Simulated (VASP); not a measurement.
Method: PBE GGA with D3 dispersion (Becke-Johnson damping), VASP's PBE PAW potentials (set 64) (plane waves; VASP).

VASP ran on this input.

**INCAR**
```
SYSTEM = WSe2 on Au
PREC = Normal; ENCUT = 350; LREAL = Auto
LASPH = .TRUE.; SYMPREC = 1E-4
EDIFF = 1E-5; NELM = 100; NELMIN = 4
ALGO = Normal; LMAXMIX = 6
ISMEAR = 1; SIGMA = 0.1
GGA = PE; IVDW = 12
IBRION = 2; NSW = 70; ISIF = 2
EDIFFG = -0.03
LWAVE = .TRUE.; LCHARG = .FALSE.
DIPOL = 0.5 0.5 0.5
LDIPOL = .TRUE.; IDIPOL = 3
```

File KPOINTS:
```
Automatic mesh
0
Gamma
5 5 1
0 0 0
```

### POSCAR
```
WSe2 on Au
1
    5.6811260000     0.0000000000     0.0000000000
   -2.8405630000     4.9200000000     0.0000000000
    0.0000000000     0.0000000000    28.3104470000
Au W Se
16 3 6
Direct
  0.0000000000   0.0000000000   0.2649200000
  0.3333330000   0.1666670000   0.3481260000
  0.1666670000   0.3333330000   0.4313310000
  0.0000000000   0.0000000000   0.5145370000
  0.0000000000   0.5000000000   0.2649200000
  0.3333330000   0.6666670000   0.3481260000
  0.1666670000   0.8333330000   0.4313310000
  0.0000000000   0.5000000000   0.5145370000
  0.5000000000   0.0000000000   0.2649200000
  0.8333330000   0.1666670000   0.3481260000
  0.6666670000   0.3333330000   0.4313310000
  0.5000000000   0.0000000000   0.5145370000
  0.5000000000   0.5000000000   0.2649200000
  0.8333330000   0.6666670000   0.3481260000
  0.6666670000   0.8333330000   0.4313310000
  0.5000000000   0.5000000000   0.5145370000
  0.3333330000   0.0000000000   0.6760260000
  0.6666670000   0.6666670000   0.6760260000
  1.0000000000   0.3333330000   0.6760260000
  0.3333330000   0.3333330000   0.7350800000
  0.3333330000   0.3333330000   0.6169720000
  0.6666670000   0.0000000000   0.7350800000
  0.6666670000   0.0000000000   0.6169720000
  0.0000000000   0.6666670000   0.7350800000
  1.0000000000   0.6666670000   0.6169720000
```

POTCAR, in this order: Au W Se (PBE.64 set). Program: vasp_std.

Output of the run:

**OUTCAR**
```
 ion  position               nearest neighbor table
   1  0.000  0.000  0.265-   9 2.84   9 2.84  13 2.84   5 2.84   5 2.84  13 2.84   2 2.87  14 2.87
                            10 2.87
   2  0.333  0.167  0.348-  10 2.84  10 2.84  14 2.84   6 2.84   6 2.84  14 2.84   3 2.87  11 2.87
                             7 2.87   1 2.87  13 2.87   9 2.87
   3  0.167  0.333  0.431-  11 2.84  11 2.84  15 2.84   7 2.84   7 2.84  15 2.84   2 2.87  10 2.87
                             6 2.87  16 2.87   4 2.87   8 2.87
   4  0.000  0.000  0.515-  12 2.84  12 2.84  16 2.84   8 2.84   8 2.84  16 2.84  15 2.87   3 2.87
                             7 2.87
   5  0.000  0.500  0.265-  13 2.84  13 2.84   1 2.84   1 2.84   9 2.84   9 2.84   6 2.87  10 2.87
                            14 2.87
   6  0.333  0.667  0.348-  14 2.84  14 2.84   2 2.84   2 2.84  10 2.84  10 2.84   7 2.87  15 2.87
                             3 2.87   5 2.87   9 2.87  13 2.87
   7  0.167  0.833  0.431-  15 2.84  15 2.84   3 2.84   3 2.84  11 2.84  11 2.84   6 2.87  14 2.87
                             2 2.87  12 2.87   8 2.87   4 2.87
   8  0.000  0.500  0.515-  16 2.84  16 2.84   4 2.84   4 2.84  12 2.84  12 2.84  11 2.87   7 2.87
                             3 2.87  25 3.05
   9  0.500  0.000  0.265-   1 2.84   1 2.84  13 2.84  13 2.84   5 2.84   5 2.84  10 2.87   6 2.87
                             2 2.87
  10  0.833  0.167  0.348-   2 2.84   2 2.84  14 2.84  14 2.84   6 2.84   6 2.84  11 2.87   3 2.87
                            15 2.87   9 2.87   5 2.87   1 2.87
  11  0.667  0.333  0.431-   3 2.84   3 2.84  15 2.84  15 2.84   7 2.84   7 2.84  10 2.87   2 2.87
                            14 2.87   8 2.87  12 2.87  16 2.87
  12  0.500  0.000  0.515-   4 2.84   4 2.84  16 2.84  16 2.84   8 2.84   8 2.84   7 2.87  11 2.87
                            15 2.87  23 3.05
...
```

**OSZICAR**
```
...
DAV:   4    -0.113819423118E+03    0.13552E-01   -0.98167E-02  1648   0.165E+00    0.490E-01
DAV:   5    -0.113820192662E+03   -0.76954E-03   -0.34199E-02  1606   0.101E+00    0.360E-01
DAV:   6    -0.113817543462E+03    0.26492E-02   -0.23538E-02  1518   0.710E-01    0.177E-01
DAV:   7    -0.113817408537E+03    0.13492E-03   -0.32831E-03  1632   0.212E-01    0.726E-02
DAV:   8    -0.113817376412E+03    0.32125E-04   -0.80780E-04  1526   0.954E-02    0.546E-02
DAV:   9    -0.113817344191E+03    0.32221E-04   -0.30144E-04  1576   0.707E-02    0.223E-02
DAV:  10    -0.113817339909E+03    0.42824E-05   -0.45755E-05  1248   0.244E-02
  22 F= -.12654972E+03 E0= -.12654224E+03  d E =-.238205E-01
       N       E                     dE             d eps       ncg     rms          rms(c)
DAV:   1    -0.113832393413E+03   -0.15049E-01   -0.11338E+01  1404   0.749E+00    0.656E-01
DAV:   2    -0.113847176216E+03   -0.14783E-01   -0.16235E-01  1516   0.122E+00    0.384E-01
DAV:   3    -0.113847907318E+03   -0.73110E-03   -0.31683E-02  1616   0.886E-01    0.273E-01
DAV:   4    -0.113846502791E+03    0.14045E-02   -0.26080E-02  1624   0.851E-01    0.229E-01
DAV:   5    -0.113846016084E+03    0.48671E-03   -0.12528E-02  1630   0.616E-01    0.128E-01
DAV:   6    -0.113845664504E+03    0.35158E-03   -0.37716E-03  1514   0.279E-01    0.734E-02
DAV:   7    -0.113845645590E+03    0.18915E-04   -0.54290E-04  1606   0.875E-02    0.383E-02
DAV:   8    -0.113845641046E+03    0.45437E-05   -0.10500E-04  1520   0.311E-02    0.247E-02
DAV:   9    -0.113845630215E+03    0.10831E-04   -0.62957E-05  1478   0.319E-02    0.158E-02
DAV:  10    -0.113845630911E+03   -0.69605E-06   -0.96401E-06   756   0.989E-03
  23 F= -.12655555E+03 E0= -.12654847E+03  d E =-.582562E-02
       N       E                     dE             d eps       ncg     rms          rms(c)
DAV:   1    -0.113854492931E+03   -0.88627E-02   -0.19950E+01  1396   0.994E+00    0.868E-01
DAV:   2    -0.113880502053E+03   -0.26009E-01   -0.28553E-01  1516   0.161E+00    0.502E-01
DAV:   3    -0.113881489862E+03   -0.98781E-03   -0.49549E-02  1616   0.114E+00    0.351E-01
DAV:   4    -0.113879428644E+03    0.20612E-02   -0.42045E-02  1616   0.110E+00    0.303E-01
DAV:   5    -0.113878455087E+03    0.97356E-03   -0.20507E-02  1614   0.807E-01    0.163E-01
DAV:   6    -0.113877938443E+03    0.51664E-03   -0.60015E-03  1520   0.344E-01    0.912E-02
DAV:   7    -0.113877899345E+03    0.39097E-04   -0.83168E-04  1636   0.112E-01    0.500E-02
DAV:   8    -0.113877890364E+03    0.89810E-05   -0.16894E-04  1486   0.391E-02    0.321E-02
DAV:   9    -0.113877870889E+03    0.19475E-04   -0.13014E-04  1560   0.457E-02    0.199E-02
DAV:  10    -0.113877871870E+03   -0.98144E-06   -0.16608E-05   828   0.141E-02
  24 F= -.12655817E+03 E0= -.12655167E+03  d E =-.845036E-02
       N       E                     dE             d eps       ncg     rms          rms(c)
DAV:   1    -0.113889621976E+03   -0.11751E-01   -0.59202E+00  1380   0.541E+00    0.400E-01
DAV:   2    -0.113896302306E+03   -0.66803E-02   -0.74058E-02  1560   0.877E-01    0.295E-01
DAV:   3    -0.113896576516E+03   -0.27421E-03   -0.19848E-02  1600   0.714E-01    0.199E-01
DAV:   4    -0.113896030770E+03    0.54575E-03   -0.18257E-02  1638   0.723E-01    0.175E-01
DAV:   5    -0.113895452446E+03    0.57832E-03   -0.81724E-03  1616   0.513E-01    0.930E-02
DAV:   6    -0.113895320308E+03    0.13214E-03   -0.18805E-03  1538   0.192E-01    0.510E-02
DAV:   7    -0.113895313420E+03    0.68871E-05   -0.26018E-04  1612   0.640E-02    0.298E-02
DAV:   8    -0.113895309741E+03    0.36790E-05   -0.63859E-05  1438   0.284E-02
  25 F= -.12656119E+03 E0= -.12655498E+03  d E =-.302005E-02
       N       E                     dE             d eps       ncg     rms          rms(c)
DAV:   1    -0.113896345426E+03   -0.10320E-02   -0.31664E-02  1382   0.395E-01    0.330E-02
DAV:   2    -0.113896382496E+03   -0.37070E-04   -0.41804E-04  1536   0.678E-02    0.265E-02
DAV:   3    -0.113896382228E+03    0.26867E-06   -0.10315E-04  1352   0.497E-02    0.155E-02
DAV:   4    -0.113896383122E+03   -0.89403E-06   -0.12026E-04  1000   0.582E-02    0.156E-02
DAV:   5    -0.113896377828E+03    0.52934E-05   -0.71657E-05   966   0.470E-02
  26 F= -.12656121E+03 E0= -.12655500E+03  d E =-.303336E-02
       N       E                     dE             d eps       ncg     rms          rms(c)
DAV:   1    -0.113904721069E+03   -0.83379E-02   -0.33625E+00  1396   0.408E+00    0.336E-01
DAV:   2    -0.113909255651E+03   -0.45346E-02   -0.48321E-02  1520   0.637E-01    0.181E-01
DAV:   3    -0.113909099291E+03    0.15636E-03   -0.15292E-03  1582   0.155E-01    0.121E-01
DAV:   4    -0.113909079507E+03    0.19784E-04   -0.11126E-03  1624   0.170E-01    0.968E-02
DAV:   5    -0.113909369393E+03   -0.28989E-03   -0.51156E-03  2062   0.385E-01    0.714E-02
DAV:   6    -0.113908947902E+03    0.42149E-03   -0.25793E-03  1824   0.268E-01    0.217E-02
DAV:   7    -0.113908962898E+03   -0.14996E-04   -0.19356E-04  1536   0.368E-02    0.185E-02
DAV:   8    -0.113908959881E+03    0.30178E-05   -0.15013E-05   960   0.108E-02
  27 F= -.12656342E+03 E0= -.12655745E+03  d E =-.221219E-02
       N       E                     dE             d eps       ncg     rms          rms(c)
DAV:   1    -0.113911334378E+03   -0.23715E-02   -0.19026E-01  1396   0.970E-01    0.804E-02
DAV:   2    -0.113911597922E+03   -0.26354E-03   -0.28409E-03  1530   0.153E-01    0.439E-02
DAV:   3    -0.113911591392E+03    0.65307E-05   -0.86105E-05  1582   0.352E-02    0.288E-02
DAV:   4    -0.113911589878E+03    0.15135E-05   -0.29325E-05   920   0.286E-02
  28 F= -.12656358E+03 E0= -.12655764E+03  d E =-.237714E-02
       N       E                     dE             d eps       ncg     rms          rms(c)
DAV:   1    -0.113915393361E+03   -0.38020E-02   -0.76102E-01  1396   0.194E+00    0.160E-01
DAV:   2    -0.113916530003E+03   -0.11366E-02   -0.12487E-02  1584   0.405E-01    0.107E-01
DAV:   3    -0.113916697707E+03   -0.16770E-03   -0.72680E-03  1606   0.450E-01    0.836E-02
DAV:   4    -0.113916351059E+03    0.34665E-03   -0.31985E-03  1752   0.304E-01    0.510E-02
DAV:   5    -0.113916336195E+03    0.14864E-04   -0.47262E-04  1578   0.117E-01    0.317E-02
DAV:   6    -0.113916331646E+03    0.45490E-05   -0.14032E-04  1542   0.493E-02    0.214E-02
DAV:   7    -0.113916327315E+03    0.43310E-05   -0.26328E-05  1040   0.247E-02
  29 F= -.12656339E+03 E0= -.12655760E+03  d E =-.218716E-02
       N       E                     dE             d eps       ncg     rms          rms(c)
DAV:   1    -0.113912235569E+03    0.40961E-02   -0.44060E-01  1396   0.148E+00    0.123E-01
DAV:   2    -0.113912824579E+03   -0.58901E-03   -0.62983E-03  1518   0.230E-01    0.634E-02
DAV:   3    -0.113912800594E+03    0.23984E-04   -0.17772E-04  1582   0.460E-02    0.417E-02
DAV:   4    -0.113912793081E+03    0.75132E-05   -0.55665E-05   988   0.429E-02
  30 F= -.12656361E+03 E0= -.12655774E+03  d E =-.239950E-02
       N       E                     dE             d eps       ncg     rms          rms(c)
DAV:   1    -0.113919961086E+03   -0.71605E-02   -0.21645E+00  1380   0.326E+00    0.218E-01
DAV:   2    -0.113922455676E+03   -0.24946E-02   -0.27142E-02  1576   0.555E-01    0.139E-01
DAV:   3    -0.113922699401E+03   -0.24372E-03   -0.97225E-03  1608   0.514E-01    0.154E-01
DAV:   4    -0.113922168718E+03    0.53068E-03   -0.26543E-03  1648   0.275E-01    0.101E-01
DAV:   5    -0.113922232199E+03   -0.63481E-04   -0.80724E-04  1534   0.150E-01    0.748E-02
DAV:   6    -0.113922111267E+03    0.12093E-03   -0.70592E-04  1526   0.129E-01    0.243E-02
DAV:   7    -0.113922100256E+03    0.11011E-04   -0.13070E-04  1648   0.522E-02    0.120E-02
DAV:   8    -0.113922100115E+03    0.14082E-06   -0.60030E-05  1404   0.304E-02
  31 F= -.12656485E+03 E0= -.12655912E+03  d E =-.124003E-02
```

### OUTCAR
```
------------------------ aborting loop because EDIFF is reached ----------------------------------------
 Edisp (eV)  -12.64275
  FORCE on cell =-STRESS in cart. coord.  units (eV):
  Direction    XX          YY          ZZ          XY          YZ          ZX
  --------------------------------------------------------------------------------------
  Total      -8.72165    -8.72165    -1.45711    -0.00000    -0.00000    -0.00000
  in kB     -17.65887   -17.65887    -2.95023    -0.00001    -0.00000    -0.00000
  external pressure =      -12.76 kB  Pullay stress =        0.00 kB
  volume of cell :      791.31
      direct lattice vectors                 reciprocal lattice vectors
     5.681126000  0.000000000  0.000000000     0.176021444  0.101626016  0.000000000
    -2.840563000  4.920000000  0.000000000     0.000000000  0.203252033  0.000000000
     0.000000000  0.000000000 28.310447000     0.000000000  0.000000000  0.035322650
 POSITION                                       TOTAL-FORCE (eV/Angst)
 -----------------------------------------------------------------------------------
      2.84056      4.92000      7.19777        -0.000000      0.000000     -0.012838
      1.42122      0.82033      9.72211        -0.002191      0.001163     -0.011679
     -0.00104      1.64125     12.16658        -0.003071      0.002292      0.010700
      2.84056      4.92000     14.67709         0.000000      0.000000      0.009007
      4.25914      2.46121      7.18899         0.003257      0.003357     -0.008276
     -0.00000      3.28000      9.70456        -0.000000      0.000000      0.009968
     -1.41867      4.10028     12.16658         0.003520      0.001514      0.010700
     -1.42375      2.46731     14.69997        -0.009212      0.006053      0.005659
      2.84246      0.00087      7.18899         0.001278     -0.004499     -0.008276
      4.26008      0.82065      9.72211         0.000088     -0.002479     -0.011679
      2.84057      1.64000     12.18225         0.000000      0.000000      0.005119
      0.00806      4.91935     14.69997         0.009848      0.004951      0.005659
      1.42009      2.45792      7.18899        -0.004536      0.001143     -0.008276
      2.84038      3.27902      9.72211         0.002103      0.001316     -0.011679
      1.41972      4.09846     12.16658        -0.000449     -0.003806      0.010700
      1.41568      2.45334     14.69997        -0.000636     -0.011004      0.005659
     -0.94889      4.91989     19.29764         0.015970     -0.000246      0.016913
      1.89462      3.28182     19.29764        -0.008198     -0.013708      0.016913
     -0.94574      1.63830     19.29764        -0.007772      0.013953      0.016913
      0.94934      1.64426     20.98321        -0.011847     -0.022063     -0.002549
      0.94807      1.64165     17.61481         0.011909      0.018788     -0.014522
      3.78248      0.00002     20.98321         0.025030      0.000772     -0.002549
      3.78538      0.00023     17.61481        -0.022225      0.000919     -0.014522
      3.78987      3.27572     20.98321        -0.013184      0.021291     -0.002549
      3.78824      3.27812     17.61481         0.010316     -0.019707     -0.014522
 -----------------------------------------------------------------------------------
    total drift:                                0.000018      0.000028     -0.010354
  FREE ENERGIE OF THE ION-ELECTRON SYSTEM (eV)
  ---------------------------------------------------
  free  energy   TOTEN  =      -126.5648469046 eV

  energy  without entropy=     -126.5476650793  energy(sigma->0) =     -126.55911963

 reached required accuracy - stopping structural energy minimisation
```
(Selected blocks of OUTCAR.)

CONTCAR:
```
WSe2 on Au
   1.00000000000000
     5.6811259999999999    0.0000000000000000    0.0000000000000000
    -2.8405629999999999    4.9199999999999999    0.0000000000000000
     0.0000000000000000    0.0000000000000000   28.3104469999999999
  Au              W               Se
    16     3     6
Direct
     1.0000000000000000    1.0000000000000000    0.2542443590604703
     0.3335327892525665    0.1667345126316509    0.3434107243777176
     0.1666100680630475    0.3335877919848161    0.4297558375421844
     1.0000000000000000    1.0000000000000000    0.5184338082059484
     0.9998224940886437    0.5002449447843148    0.2539341608305160
     0.3333330000000032    0.6666669999999968    0.3427909273884867
     0.1669787239217589    0.8333899319369529    0.4297558375421844
     0.0001330981449602    0.5014859642959852    0.5192417209958287
     0.5004224506956713    0.0001775059113565    0.2539341608305160
     0.8332654873683490    0.1667992766209060    0.3434107243777176
     0.6666669999999968    0.3333330000000032    0.4303093133250807
     0.5013528661510250    0.9998669018550398    0.5192417209958287
     0.4997550552156852    0.4995775493043289    0.2539341608305160
     0.8332007233790940    0.6664672107474335    0.3434107243777176
     0.6664122080151840    0.8330212760782409    0.4297558375421844
     0.4985140357040150    0.4986471338489752    0.5192417209958287
     0.3329641919180466    0.9999766536851951    0.6816436063928618
     0.6670124617671485    0.6670358080819533    0.6816436063928618
     0.0000233463148051    0.3329875382328513    0.6816436063928618
     0.3342040383121436    0.3342000910840429    0.7411827036717130
     0.3337157679632125    0.3336686707078509    0.6222017768625024
     0.6657999089159570    0.0000039472281006    0.7411827036717130
     0.6663313292921493    0.0000470972553615    0.6222017768625024
     0.9999960527718993    0.6657959616878564    0.7411827036717130
     0.9999529027446387    0.6662842320367880    0.6222017768625024
```

The cell is a stack of two materials on one in-plane lattice, which was held fixed. The gold is squeezed in-plane to fit the WSe2, so its relaxed layer spacings aren't those of an unstrained gold slab.
